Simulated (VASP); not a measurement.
OSZICAR of a VASP run on K2S (space group Fm-3m):

**OSZICAR**
```
       N       E                     dE             d eps       ncg     rms          rms(c)
DAV:   1     0.122036039745E+03    0.12204E+03   -0.22161E+00   320   0.172E+01    0.643E+00
DAV:   2     0.121469483135E+03   -0.56656E+00   -0.58884E+00   256   0.221E+01    0.184E+01
DAV:   3     0.120831190993E+03   -0.63829E+00   -0.40034E-01   264   0.344E+00    0.221E+01
DAV:   4     0.121211745121E+03    0.38055E+00   -0.26622E-01   320   0.307E+00    0.159E+01
DAV:   5     0.123204066559E+03    0.19923E+01   -0.12315E+00   256   0.530E+00    0.684E+00
DAV:   6     0.123347066066E+03    0.14300E+00   -0.87257E-02   256   0.268E+00    0.853E+00
DAV:   7     0.123302957104E+03   -0.44109E-01   -0.33249E-02   264   0.102E+00    0.931E+00
DAV:   8     0.124239769034E+03    0.93681E+00   -0.11197E+00   256   0.430E+00    0.119E+00
DAV:   9     0.124769970311E+03    0.53020E+00   -0.15170E-01   280   0.352E+00    0.262E+00
DAV:  10     0.125084949327E+03    0.31498E+00   -0.37514E-02   344   0.212E+00    0.360E+00
DAV:  11     0.124892843794E+03   -0.19211E+00   -0.31804E-02   256   0.125E+00    0.429E-01
DAV:  12     0.125042788327E+03    0.14994E+00   -0.14195E-02   256   0.741E-01    0.204E+00
DAV:  13     0.124904511937E+03   -0.13828E+00   -0.66069E-03   256   0.690E-01    0.212E-01
DAV:  14     0.124961186976E+03    0.56675E-01   -0.40178E-03   256   0.472E-01    0.330E-01
DAV:  15     0.124942612441E+03   -0.18575E-01   -0.31504E-03   288   0.512E-01    0.290E-01
DAV:  16     0.124915025541E+03   -0.27587E-01   -0.22738E-04   320   0.113E-01    0.521E-01
DAV:  17     0.124974788279E+03    0.59763E-01   -0.50386E-04   256   0.179E-01    0.138E-01
DAV:  18     0.124975333103E+03    0.54482E-03   -0.13529E-03   264   0.343E-01    0.476E-01
DAV:  19     0.124986537281E+03    0.11204E-01   -0.13566E-04   352   0.110E-01    0.472E-01
DAV:  20     0.125011061561E+03    0.24524E-01   -0.37956E-04   256   0.158E-01    0.387E-01
DAV:  21     0.125038352576E+03    0.27291E-01   -0.39265E-04   312   0.174E-01    0.287E-01
DAV:  22     0.125043549373E+03    0.51968E-02   -0.25894E-04   296   0.150E-01    0.379E-01
DAV:  23     0.125053861911E+03    0.10313E-01   -0.57414E-05   336   0.681E-02    0.350E-01
DAV:  24     0.125077127623E+03    0.23266E-01   -0.48099E-05   256   0.652E-02    0.166E-01
DAV:  25     0.125089499031E+03    0.12371E-01   -0.19127E-05   256   0.489E-02    0.845E-02
DAV:  26     0.125099956550E+03    0.10458E-01   -0.32089E-05   256   0.416E-02    0.586E-02
DAV:  27     0.125095958200E+03   -0.39983E-02   -0.20245E-06   208   0.152E-02    0.271E-02
DAV:  28     0.125096591237E+03    0.63304E-03   -0.55508E-06   256   0.207E-02    0.506E-02
DAV:  29     0.125093375495E+03   -0.32157E-02   -0.70835E-07   224   0.571E-03    0.132E-02
DAV:  30     0.125092339751E+03   -0.10357E-02   -0.15638E-06   192   0.124E-02    0.172E-02
DAV:  31     0.125091654357E+03   -0.68539E-03   -0.12078E-07   192   0.267E-03    0.108E-02
DAV:  32     0.125090902041E+03   -0.75232E-03   -0.43472E-08   136   0.208E-03    0.477E-03
DAV:  33     0.125090483710E+03   -0.41833E-03   -0.11279E-07   128   0.344E-03    0.387E-03
DAV:  34     0.125090021507E+03   -0.46220E-03   -0.17678E-08   128   0.116E-03    0.318E-04
DAV:  35     0.125090012221E+03   -0.92858E-05   -0.25929E-08   128   0.161E-03    0.131E-03
DAV:  36     0.125089804269E+03   -0.20795E-03   -0.52827E-09   128   0.678E-04    0.265E-04
DAV:  37     0.125089880775E+03    0.76506E-04   -0.48321E-09   128   0.606E-04    0.111E-03
DAV:  38     0.125089768906E+03   -0.11187E-03   -0.88268E-10   128   0.236E-04    0.883E-05
DAV:  39     0.125089809384E+03    0.40478E-04   -0.13145E-09   128   0.315E-04    0.736E-04
DAV:  40     0.125089764866E+03   -0.44518E-04   -0.38151E-10   128   0.164E-04    0.254E-04
DAV:  41     0.125089772596E+03    0.77301E-05   -0.16512E-10   128   0.119E-04    0.404E-04
DAV:  42     0.125089761568E+03   -0.11028E-04   -0.15798E-10   128   0.114E-04    0.208E-04
DAV:  43     0.125089750714E+03   -0.10854E-04   -0.76609E-11   128   0.633E-05    0.521E-05
DAV:  44     0.125089750895E+03    0.18104E-06   -0.44276E-11   128   0.595E-05
   1 F= 0.12508975E+03 E0= 0.12508975E+03  d E =-.225055E-15
       N       E                     dE             ncg
       N       E                     dE             ncg
       N       E                     dE             ncg
       N       E                     dE             ncg
       N       E                     dE             ncg
       N       E                     dE             ncg
       N       E                     dE             ncg
       N       E                     dE             ncg
       N       E                     dE             ncg
```

Problem. Which electronic solver shows in the log?

Solution. It is blocked Davidson (ALGO = Normal, or the opening steps of other solvers). The INCAR had ALGO = Normal.

Problem. Can the final energy be trusted as converged?

Solution. The run converged. It stopped with EDIFF = 1E-6, NELM = 200 (modified Becke-Johnson potential (mBJ), plane waves, VASP's PBE PAW potentials (set 64)). mBJ is a potential without an energy functional, so only the levels count.

The structure comes from a computed database's K2S entry (Fm-3m); how it stands against other phases isn't given here. It was relaxed first. The cell's shape comes from a PBE relaxation.
